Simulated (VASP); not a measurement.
# A VASP study of C (Diamond) (PBE + D3(BJ)): structure first, properties next, part 2 of 5

What structure and properties does PBE + D3(BJ) give C (Diamond), and how near are they to the measured ones? The start is a cell from a database of measured crystal structures.

VASP 6.6.1, plane waves and PAW; the level of theory is named at each step.

So far, gap on the k-mesh (eV): step 2 (relaxing cell and atoms (PBE + D3(BJ))) 4.16; step 3 (single point with fields (PBE + D3(BJ))) 4.16. The relaxed cell has a = 3.559 Å (conventional setting).

### 4. Band structure (PBE + D3(BJ))

Level of this step: PBE with D3(BJ); plane waves and PAW (C) (VASP).

Levels along the symmetry lines show where the bands peak and cross; KPOINTS_OPT computes them in the converged potential.

INCAR

```
SYSTEM = C
PREC = Accurate
ENCUT = 520
EDIFF = 1E-06
NELM = 100
ISMEAR = 0
SIGMA = 0.05
LREAL = .FALSE.
ALGO = Normal
GGA = PE
IVDW = 12
NBANDS = 16
LORBIT = 11
LWAVE = .FALSE.
LCHARG = .FALSE.
KPAR = 2
```

POSCAR

```
C
1.0
    0.0000000000      1.7793663622      1.7793663622
    1.7793663622      0.0000000000      1.7793663622
    1.7793663622      1.7793663622      0.0000000000
C
2
Direct
    0.0000000000      0.0000000000      0.0000000000
    0.2500000000      0.2500000000      0.2500000000
```

KPOINTS

```
Automatic mesh
0
Gamma
13 13 13
0 0 0
```

KPOINTS_OPT

```
Line mode
16
Line-mode
Reciprocal
  0.00000000   0.00000000   0.00000000 GAMMA
  0.50000000   0.00000000   0.50000000 X

  0.50000000   0.00000000   0.50000000 X
  0.50000000   0.25000000   0.75000000 W

  0.50000000   0.25000000   0.75000000 W
  0.37500000   0.37500000   0.75000000 K

  0.37500000   0.37500000   0.75000000 K
  0.00000000   0.00000000   0.00000000 GAMMA

  0.00000000   0.00000000   0.00000000 GAMMA
  0.50000000   0.50000000   0.50000000 L

  0.50000000   0.50000000   0.50000000 L
  0.62500000   0.25000000   0.62500000 U

  0.62500000   0.25000000   0.62500000 U
  0.50000000   0.25000000   0.75000000 W

  0.50000000   0.25000000   0.75000000 W
  0.50000000   0.50000000   0.50000000 L

  0.50000000   0.50000000   0.50000000 L
  0.37500000   0.37500000   0.75000000 K

  0.62500000   0.25000000   0.62500000 U
  0.50000000   0.00000000   0.50000000 X
```

The projector-augmented-wave data sets are C (PBE family, release 64).

On the command line:

```sh
mpirun -np 2 vasp_std
```

What it wrote:

```text
[... set-up lines as in an earlier step ...]
 entering main loop
       N       E                     dE             d eps       ncg     rms          rms(c)
DAV:   1     0.282747600206E+01    0.28275E+01   -0.45217E+03  2760   0.496E+02
DAV:   2    -0.185419153755E+02   -0.21369E+02   -0.20701E+02  3576   0.111E+02
DAV:   3    -0.188350536018E+02   -0.29314E+00   -0.29303E+00  3016   0.966E+00
DAV:   4    -0.188352603636E+02   -0.20676E-03   -0.20676E-03  3624   0.328E-01
DAV:   5    -0.188352605355E+02   -0.17191E-06   -0.17191E-06  3000   0.801E-03    0.561E+00
DAV:   6    -0.183457858415E+02    0.48947E+00   -0.17349E-01  2992   0.245E+00    0.335E+00
DAV:   7    -0.181812974122E+02    0.16449E+00   -0.22811E-01  3136   0.281E+00    0.791E-01
DAV:   8    -0.181831971989E+02   -0.18998E-02   -0.89512E-03  2968   0.547E-01    0.674E-02
DAV:   9    -0.181832125987E+02   -0.15400E-04   -0.29429E-05  3592   0.334E-02    0.238E-02
DAV:  10    -0.181832380374E+02   -0.25439E-04   -0.16937E-05  3096   0.260E-02    0.400E-03
DAV:  11    -0.181832378862E+02    0.15124E-06   -0.13058E-07  2600   0.244E-03
   1 F= -.18568417E+02 E0= -.18568417E+02  d E =-.859165E-13
 Start KPOINTS_OPT (optional k-point list driver)
k-point batch [1-84\160]
       N       E                     dE             ncg
DAV:   1     0.267509014188E+04   -0.24429E+05     2736
DAV:   2     0.858511846263E+03   -0.18166E+04     3520
DAV:   3     0.828493221722E+03   -0.30019E+02     3144
DAV:   4     0.828472105291E+03   -0.21116E-01     3480
DAV:   5     0.828472088244E+03   -0.17047E-04     3184
DAV:   6     0.828472088225E+03   -0.18691E-07     2760
k-point batch [85-160\160]
       N       E                     dE             ncg
DAV:   1     0.474120046131E+04   -0.32472E+05     2488
DAV:   2     0.312378472243E+04   -0.16174E+04     3216
DAV:   3     0.310386112430E+04   -0.19924E+02     3040
DAV:   4     0.310384923291E+04   -0.11891E-01     3248
DAV:   5     0.310384922460E+04   -0.83085E-05     3080
DAV:   6     0.310384922460E+04   -0.61409E-08     2568
```

Wall time 26 s (2 MPI ranks of AMD EPYC 7R43, shared host); peak memory 0.22 GiB.

OUTCAR, selected parts (step 4):

```text
 Found     84 irreducible k-points:

   k-points           NKPTS =     84   k-points in BZ     NKDIM =     84   number of bands    NBANDS=     16

   NELECT =       8.0000    total number of electrons

 E-fermi :  10.0510

 k-point     1 :       0.0000    0.0000    0.0000
  band No.  band energies     occupation
      1     -11.7404      2.00000
      2       9.8278      2.00000
      3       9.8278      2.00000
      4       9.8278      2.00000
      5      15.4363      0.00000
      6      15.4363      0.00000
      7      15.4363      0.00000
      8      23.3147      0.00000
      9      29.2082      0.00000
    ...

 k-point     2 :       0.0769    0.0000    0.0000
  band No.  band energies     occupation
      1     -11.5756      2.00000
      2       8.7567      2.00000
      3       9.5469      2.00000
      4       9.5469      2.00000
      5      15.8044      0.00000
      6      15.8044      0.00000
      7      16.0720      0.00000
      8      23.4515      0.00000
      9      29.4852      0.00000
    ...

 Edisp (eV)   -0.38518

  Total       0.00253     0.00253     0.00253     0.00000    -0.00000     0.00000
  in kB       0.35975     0.35975     0.35975     0.00000    -0.00000     0.00000
  external pressure =        0.36 kB  Pullay stress =        0.00 kB

  FREE ENERGIE OF THE ION-ELECTRON SYSTEM (eV)
  ---------------------------------------------------
  free  energy   TOTEN  =       -18.5684172864 eV

  energy  without entropy=      -18.5684172864  energy(sigma->0) =      -18.56841729

[... 10 parts as in an earlier step ...]

[... 5 further parts left out ...]
```

Numbers from this step:

```yaml
bands: 16
fermi_energy: 10.05 eV
pressure: 0.03598 GPa
least_gap_on_mesh_and_path: 4.143 eV
least_direct_gap_on_mesh_and_path: 5.608 eV
conduction_bottom_at_k: 0.3667, 0, 0.3667
```

Electronic bands along the path, in eV, zero at the valence-band top; v1 is the highest filled band, c1 the lowest empty one:

| point | v3 | v2 | v1 | c1 | c2 | c3 | c4 |
| --- | --- | --- | --- | --- | --- | --- | --- |
| Γ | 0.00 | 0.00 | 0.00 | 5.61 | 5.61 | 5.61 | 13.49 |
| 0.53 of the way | -5.03 | -4.42 | -4.42 | 4.38 | 9.75 | 12.16 | 12.16 |
| X | -12.81 | -6.34 | -6.34 | 4.77 | 4.77 | 16.91 | 16.91 |
| 0.47 of the way | -12.51 | -7.26 | -7.26 | 6.65 | 6.65 | 15.83 | 15.83 |
| W | -12.01 | -8.38 | -8.38 | 10.65 | 10.65 | 12.41 | 12.41 |
| 0.47 of the way | -11.70 | -9.09 | -6.77 | 7.71 | 10.88 | 13.42 | 14.30 |
| K | -11.78 | -9.38 | -5.40 | 5.69 | 10.80 | 14.45 | 15.74 |
| 0.47 of the way | -7.01 | -6.04 | -2.00 | 8.52 | 8.63 | 10.55 | 13.76 |
| Γ | 0.00 | 0.00 | 0.00 | 5.61 | 5.61 | 5.61 | 13.49 |
| 0.53 of the way | -7.19 | -1.89 | -1.89 | 7.95 | 7.95 | 8.32 | 14.88 |
| L | -13.45 | -2.82 | -2.82 | 8.49 | 8.49 | 8.94 | 15.76 |
| 0.47 of the way | -12.77 | -5.58 | -3.84 | 7.32 | 10.63 | 11.52 | 15.19 |
| U | -11.78 | -9.38 | -5.40 | 5.69 | 10.80 | 14.45 | 15.74 |
| 0.47 of the way | -11.71 | -9.16 | -6.50 | 7.29 | 10.87 | 13.62 | 14.60 |
| W | -12.01 | -8.38 | -8.38 | 10.65 | 10.65 | 12.41 | 12.41 |
| 0.47 of the way | -12.30 | -6.67 | -4.96 | 8.39 | 9.62 | 13.45 | 14.79 |
| L | -13.45 | -2.82 | -2.82 | 8.49 | 8.49 | 8.94 | 15.76 |
| 0.47 of the way | -12.77 | -5.58 | -3.84 | 7.32 | 10.63 | 11.52 | 15.19 |
| K | -11.78 | -9.38 | -5.40 | 5.69 | 10.80 | 14.45 | 15.74 |
| jump to U | -11.78 | -9.38 | -5.40 | 5.69 | 10.80 | 14.45 | 15.74 |
| 0.47 of the way | -12.52 | -7.75 | -6.06 | 5.04 | 6.92 | 16.12 | 16.52 |
| X | -12.81 | -6.34 | -6.34 | 4.77 | 4.77 | 16.91 | 16.91 |

The electronic bands as a text plot (rows in eV, shown from -8.0 to 10.1 only):

```
    9.8 |   ++       ++     +              +       +++ + ++
    9.0 |     +               +        +++++     +  + ++++    +
    8.3 |  +        +       ++++      ++++++         +++++
    7.5 | +            +   +  +      +      +             +
    6.7 |      +          +    ++   +        +  +          +   +
    6.0 |+      +  +    ++      ++ +          ++            ++
    5.2 |+++      +               +                           +++
    4.5 |   ++++++                                              +
    3.7 |
    3.0 |
    2.2 |
    1.4 |
    0.7 |
   -0.1 |*                      ****
   -0.8 | *                   **   **
   -1.6 | **                    *    **
   -2.3 |                    *      *  **
   -3.1 |   *               *  *         ***           ****
   -3.8 |                  *  **           **         **   *
   -4.6 |    **           *          *       *       **   * *
   -5.4 |    * *        **    *             * **             **
   -6.1 |     * **           *                  *   **     *   **
   -6.9 |         **   *     *        *            *
   -7.6 |           *       *                *   *  *          *
         Γ       X    W  K        Γ      L     U  W     L   K|U X
```

The path finds the gap of the mesh within 0.02 eV, so the mesh comes close to both band edges.

### 5. Total and projected DOS (PBE + D3(BJ))

A density of states needs more k-points than a total energy, and tetrahedra (ISMEAR = -5) or a smearing that fits the mesh; LORBIT projects the states on the PAW spheres. The mesh is finer than in the run before.

Edit INCAR of step 4 so:

```diff
@@ -5,3 +5,3 @@
 NELM = 100
-ISMEAR = 0
+ISMEAR = -5
 SIGMA = 0.05
@@ -16 +16,2 @@
 KPAR = 2
+NEDOS = 2001
```

POSCAR is that of step 4.

KPOINTS

```
Automatic mesh
0
Gamma
19 19 19
0 0 0
```

On the command line:

```sh
mpirun -np 2 vasp_std
```

What it wrote:

```text
[... set-up lines as in an earlier step ...]
 entering main loop
       N       E                     dE             d eps       ncg     rms          rms(c)
DAV:   1     0.308123989165E+01    0.30812E+01   -0.45458E+03  7224   0.500E+02
DAV:   2    -0.185292037873E+02   -0.21610E+02   -0.20938E+02  9424   0.111E+02
DAV:   3    -0.188350561345E+02   -0.30585E+00   -0.30572E+00  7976   0.988E+00
DAV:   4    -0.188352757411E+02   -0.21961E-03   -0.21960E-03  9456   0.337E-01
DAV:   5    -0.188352759239E+02   -0.18280E-06   -0.18280E-06  7944   0.822E-03    0.561E+00
DAV:   6    -0.183458196927E+02    0.48946E+00   -0.17346E-01  7856   0.245E+00    0.335E+00
DAV:   7    -0.181813181379E+02    0.16450E+00   -0.22756E-01  8272   0.281E+00    0.791E-01
DAV:   8    -0.181832221449E+02   -0.19040E-02   -0.89725E-03  7792   0.547E-01    0.685E-02
DAV:   9    -0.181832366151E+02   -0.14470E-04   -0.29965E-05  9448   0.336E-02    0.240E-02
DAV:  10    -0.181832622155E+02   -0.25600E-04   -0.17065E-05  8200   0.261E-02    0.403E-03
DAV:  11    -0.181832620649E+02    0.15061E-06   -0.12450E-07  6768   0.239E-03
   1 F= -.18568441E+02 E0= -.18568441E+02  d E =0.000000E+00
```

Run time: 30 s. Hardware: 2 MPI ranks; peak memory 0.24 GiB; 58 s of CPU time.

Parts of OUTCAR (step 5):

```text
   k-points           NKPTS =    220   k-points in BZ     NKDIM =    220   number of bands    NBANDS=     16

   NELECT =       8.0000    total number of electrons

 E-fermi :   9.8332

 k-point     2 :       0.0526    0.0000    0.0000
  band No.  band energies     occupation
      1     -11.6632      2.00000
      2       9.2914      2.00000
      3       9.6902      2.00000
      4       9.6902      2.00000
      5      15.6158      0.00000
      6      15.6158      0.00000
      7      15.7677      0.00000
      8      23.3788      0.00000
      9      29.3424      0.00000
    ...

 Edisp (eV)   -0.38518

  Total       0.00222     0.00222     0.00222    -0.00000    -0.00000     0.00000
  in kB       0.31602     0.31602     0.31602    -0.00000    -0.00000     0.00000
  external pressure =        0.32 kB  Pullay stress =        0.00 kB

  FREE ENERGIE OF THE ION-ELECTRON SYSTEM (eV)
  ---------------------------------------------------
  free  energy   TOTEN  =       -18.5684414651 eV

  energy  without entropy=      -18.5684414651  energy(sigma->0) =      -18.56844147

[... 11 parts as in an earlier step ...]

[... 6 further parts left out ...]
```

This step gave:

```
irreducible k-points   : 220
Fermi energy           : 9.833 eV
pressure               : 0.03160 GPa
conduction bottom at k : 0.3684, 0.3684, 0
gap on the k-mesh      : 4.144 eV
```

The density of states has structure finer than the step of the table below, so its rows give means over 1 eV, whole bins alone (the curve runs from -12.0 to 12.1 eV). Peaks (eV: height): total -11.5: 0.697, -6.3: 0.808, 8.2: 1.19, 9.3: 0.981, 12.0: 0.696; C p -11.5: 0.218, -6.2: 0.477, 8.2: 0.503, 8.8: 0.428, 9.3: 0.407; C s -11.4: 0.223, 8.2: 0.0964, 9.3: 0.142, 12.0: 0.131.

States under -12.0 eV and over 12.1 eV are left out. Table of density of states by energy, zero at the valence-band top; means over each step; values in states/eV/cell:

| energy (eV) | total | C p | C s |
| --- | --- | --- | --- |
| -11 | 0.465 | 0.151 | 0.144 |
| -10 | 0.289 | 0.103 | 0.0833 |
| -9 | 0.418 | 0.189 | 0.0665 |
| -8 | 0.512 | 0.253 | 0.0639 |
| -7 | 0.597 | 0.322 | 0.0553 |
| -6 | 0.773 | 0.459 | 0.0443 |
| -5 | 0.728 | 0.455 | 0.0328 |
| -4 | 0.679 | 0.446 | 0.0217 |
| -3 | 0.583 | 0.401 | 0.0132 |
| -2 | 0.305 | 0.215 | 0.00646 |
| -1 | 0.155 | 0.113 | 0.00231 |
| 0 | 0.0257 | 0.0191 | 1.9e-4 |
| 1 | 0 | 0 | 0 |
| 2 | 0 | 0 | 0 |
| 3 | 0 | 0 | 0 |
| 4 | 0.0187 | 0.00406 | 0.00389 |
| 5 | 0.233 | 0.0593 | 0.0419 |
| 6 | 0.467 | 0.154 | 0.0631 |
| 7 | 0.626 | 0.231 | 0.0706 |
| 8 | 0.960 | 0.396 | 0.0852 |
| 9 | 0.869 | 0.365 | 0.115 |
| 10 | 0.847 | 0.360 | 0.108 |
| 11 | 0.590 | 0.270 | 0.0754 |

The gap on this mesh is 4.14 eV. In the top eV of the valence band the largest shares in the PAW spheres are C p 74 %; in the lowest eV of the conduction band, C p 24 % and C s 19 %. The rest lies in smaller channels or between the spheres.

(Part 2 of 5 ends here.)

[Lines on the potential files, build, host, timing and source positions are cut from VASP's logs without a mark.]

[Logs are printed without paths, hosts, clocks, repeated set-up lines and the standing remarks that a program may print on its own settings, such as how far it seeks lower states.]

[Hosts, paths, dates, database ids (printed as entryN), source tags and the programs' standing remarks are cut or masked in the printed files.]

[A measured line is paired with the nearest computed mode of its activity, which favours agreement.]

[In band tables of VASP the shares of atoms and orbitals are scaled to a sum of 1 inside the atoms' spheres.]
